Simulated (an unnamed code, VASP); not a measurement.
# Cross-check of Si10C181 (regrown after partial melting: C with 5 % Si on C sites, (111)) between VASP and the unnamed code, part 2 of 2

Aim: how closely do two programs agree when they are given the same cell, functional and k mesh? Of the first pair: The structure shown is the start of the unnamed-code relaxation below; VASP solves that cell, so the two are compared at the walk's first step.

VASP 6.6.1 and the unnamed code.

So far: Set-up; the unnamed code: relaxation, PBE; VASP: single point, PBE, start cell, pair 1.

**4. Differences**

Known differences besides the potentials themselves: the cutoff is 420 eV in the unnamed code and 520 eV in VASP (PREC = Accurate, projectors in real space). Total energies have different zeros and are not compared.

Forces on 9 of the 191 atoms, those with the largest forces and the largest differences (eV/Å; atoms numbered as in POSCAR):

| atom | unnamed code x, y, z | VASP x, y, z |
| --- | --- | --- |
| C39 | 0.038, -0.363, -1.726 | 0.050, -0.360, -1.731 |
| C101 | 0.934, -0.769, -0.483 | 0.879, -0.752, -0.454 |
| C104 | 1.937, 0.642, 0.094 | 1.923, 0.614, 0.069 |
| C111 | -0.758, 2.150, 0.441 | -0.735, 2.100, 0.428 |
| C121 | -1.166, -1.528, 0.424 | -1.176, -1.522, 0.442 |
| C125 | 1.624, -0.915, 2.629 | 1.625, -0.922, 2.600 |
| C146 | 0.025, 0.064, -0.223 | -0.018, 0.058, -0.277 |
| C152 | -1.928, 0.390, -2.381 | -1.897, 0.401, -2.373 |
| Si190 | 1.591, -1.758, 0.409 | 1.597, -1.748, 0.403 |

The forces differ by 13 meV/Å r.m.s., which is 3.7 % of the r.m.s. force of 0.342 eV/Å (both taken over all components).

**5. The unnamed code: relaxation, PBE**

This run makes the geometry at which the two programs are then compared.

The structure compared here is the end of the unnamed-code relaxation.

This is the run of step 2 again, met here at its other cell.

**6. VASP: single point, PBE, relaxed atoms in a fixed cell, pair 2**

The same cell, functional, mesh and smearing now go to VASP, with its own data sets.

INCAR

```
SYSTEM = Si10C181
PREC = Accurate
ENCUT = 520
EDIFF = 1E-06
NELM = 120
ISMEAR = -1
SIGMA = 0.025
LREAL = Auto
ALGO = Normal
GGA = PE
NBANDS = 515
LORBIT = 11
LWAVE = .FALSE.
LCHARG = .FALSE.
ISIF = 2
LASPH = .TRUE.
GGA_COMPAT = .FALSE.
EFERMI = MIDGAP
```

POSCAR

```
Si10C181
1.0
   10.0861700000      0.0000000000      0.0000000000
    0.0000000000      8.7348800000      0.0000000000
    0.0000000000      0.0000000000     12.7852200000
C Si
181 10
Direct
    0.1292700000      0.1978400000      0.0121100000
    0.1289700000      0.1957800000      0.1323200000
[... 6 atom lines left out ...]
    0.3777100000      0.6943500000      0.0169000000
[... 27 atom lines left out ...]
    0.2547300000      0.4491200000      0.0180400000
    0.2539100000      0.4466000000      0.1392700000
    0.1304700000      0.6954000000      0.0153500000
    0.1288200000      0.6951800000      0.1382600000
[... 14 atom lines left out ...]
    0.8786300000      0.6944900000      0.0147000000
[... 25 atom lines left out ...]
    0.0049600000      0.4490800000      0.0134000000
    0.0019900000      0.4480900000      0.1365700000
[... 13 atom lines left out ...]
    0.1949900000      0.3976900000      0.7087200000
[... 4 atom lines left out ...]
    0.1617600000      0.3721900000      0.8151200000
[... 1 atom line left out ...]
    0.3875000000      0.6932000000      0.6301900000
    0.2703500000      0.6224800000      0.8235800000
[... 1 atom line left out ...]
    0.3863000000      0.5359300000      0.8606300000
[... 1 atom line left out ...]
    0.3841800000      0.8593900000      0.8039700000
    0.4213500000      0.3905000000      0.7065900000
    0.4027200000      0.3777100000      0.8211200000
    0.2726100000      0.3049800000      0.8620600000
    0.2573900000      0.2853600000      0.9782400000
[... 2 atom lines left out ...]
    0.5117000000      0.6117800000      0.8047800000
    0.3815500000      0.5308400000      0.9795400000
    0.1266600000      0.8597700000      0.6691800000
    0.1461400000      0.8674200000      0.7947100000
[... 2 atom lines left out ...]
    0.2589100000      0.7819200000      0.8511900000
    0.2539600000      0.7833600000      0.9742600000
[... 2 atom lines left out ...]
    0.1327700000      0.5297700000      0.9844000000
[... 2 atom lines left out ...]
    0.1101800000      0.3560100000      0.6275400000
[... 1 atom line left out ...]
    0.1122600000      0.6959400000      0.6232200000
[... 11 atom lines left out ...]
    0.0012100000      0.0980600000      0.7935300000
[... 3 atom lines left out ...]
    0.3174300000      0.3449800000      0.6526500000
[... 4 atom lines left out ...]
    0.9929600000      0.6067300000      0.6623800000
    0.9915500000      0.5991000000      0.7791600000
[... 1 atom line left out ...]
    0.8679500000      0.8704400000      0.7917500000
    0.8737700000      0.3673100000      0.6656600000
    0.8635800000      0.3792900000      0.7840700000
[... 1 atom line left out ...]
    0.0020700000      0.2821400000      0.9802400000
    0.8797700000      0.5314100000      0.8351900000
    0.8805900000      0.5308000000      0.9688600000
[... 1 atom line left out ...]
    0.0035500000      0.7765600000      0.9805800000
    0.7536900000      0.6187600000      0.8005900000
[... 6 atom lines left out ...]
    0.9895000000      0.4452000000      0.6140900000
[... 13 atom lines left out ...]
    0.2509800000      0.1232500000      0.7947300000
    0.2428000000      0.5962000000      0.6887500000
[... 2 atom lines left out ...]
    0.0011800000      0.2917600000      0.8408800000
[... 1 atom line left out ...]
    0.0106300000      0.7693200000      0.8418000000
    0.8734600000      0.1937000000      0.5040200000
```

KPOINTS

```
Automatic mesh
0
Gamma
1 2 1
0 0 0
```

The projector-augmented-wave data sets are C and Si (PBE family, release 64).

The run is started by

```console
> export OMP_NUM_THREADS=3
> mpirun -np 1 vasp_std
```

Numbers of over 12 decimals in the logs are rounded to 6 here.

The program printed:

```text
[... set-up lines as in an earlier step ...]
 entering main loop
       N       E                     dE             d eps       ncg     rms          rms(c)
DAV:   1     0.252377748884E+04    0.25238E+04   -0.40278E+05  2060   0.145E+03
DAV:   2    -0.148507083071E+04   -0.40088E+04   -0.37970E+04  2482   0.286E+02
DAV:   3    -0.171624355938E+04   -0.23117E+03   -0.22813E+03  2560   0.641E+01
DAV:   4    -0.172128631659E+04   -0.50428E+01   -0.50181E+01  2576   0.932E+00
[...]
DAV:  16    -0.164428324205E+04    0.33599E-04   -0.35593E-04  2472   0.200E-02    0.161E-02
DAV:  17    -0.164428324382E+04   -0.17661E-05   -0.35498E-05  2448   0.895E-03    0.129E-02
DAV:  18    -0.164428324477E+04   -0.95794E-06   -0.94213E-06  2456   0.412E-03
   1 F= -.16442832E+04 E0= -.16442781E+04  d E =-.103876E-01
```

OUTCAR, selected parts (step 6):

```text
  FREE ENERGIE OF THE ION-ELECTRON SYSTEM (eV)
  ---------------------------------------------------
  free  energy   TOTEN  =     -1644.2832447737 eV

  energy  without entropy=    -1644.2728572236  energy(sigma->0) =    -1644.27805100
```

The run ends at a pressure of 23.73 GPa, with forces up to 0.079 eV/Å.

**7. Comparison**

The two programs side by side:

| quantity | unnamed code | VASP | difference |
| --- | --- | --- | --- |
| gap on the k mesh (eV) | 0.146 | 0.146 | 0.000 |

The largest component of a force difference here is 82 meV/Å. A gap on the mesh is an upper bound, since the band edges may lie between its points.

**8. Results**

| Property | Result |
| --- | --- |
| r.m.s. force difference (single point, PBE, start cell, pair 1) | 3.7 % of the r.m.s. force |
| r.m.s. force difference (single point, PBE, relaxed atoms in a fixed cell, pair 2) | 13 meV/Å |

In words: The r.m.s. force difference is 3.7 % of the r.m.s. force (single point, PBE, start cell, pair 1), beyond the 3 % picked in this series as the mark of a large difference. What causes the difference of the single point, PBE, start cell, pair 1 pair stays open here. What causes the difference of the single point, PBE, relaxed atoms in a fixed cell, pair 2 pair stays open here. Such differences can come from data sets, numerical settings and the points named under the comparisons, not from the functional's error against experiment.

[Lines on the potential files, build, host, timing and source positions are cut from VASP's logs without a mark.]

[Logs are printed without paths, hosts, clocks, repeated set-up lines and the standing remarks that a program may print on its own settings, such as how far it seeks lower states.]

[Hosts, paths, dates, database ids (printed as entryN), source tags and the programs' standing remarks are cut or masked in the printed files.]

[VASP runs that did not converge can be left out without a line of their own.]
